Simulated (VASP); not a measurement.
Energy against volume of TlCl (CsCl type). Method: LDA (Ceperley-Alder, Perdew-Zunger), VASP's LDA PAW potentials (set 64) (plane waves; VASP). Run with 520 eV cut-off, 7×7×7 Γ-centred mesh, Gaussian smearing of 0.050 eV, potentials Tl_d Cl.

```tsv
V (Å³/atom)	E (eV/atom)
24.478	-3.50049
25.235	-3.50346
25.992	-3.50109
26.749	-3.49425
```

Q: Fit these four points and predict the energy of the run at 23.721 Å³/atom.

A: A cubic in V^(−2/3), the third-order Birch-Murnaghan form, passes through the four points with V0 = 25.26 Å³/atom and B0 = 37 GPa, and gives -3.4911 eV/atom there. The run gave -3.4911 eV/atom, +0.1 meV/atom from the fit; all five points give B0 = 38 GPa.

The compound is TlCl in the CsCl type structure. It was relaxed first, which changed the volume by -11 %.
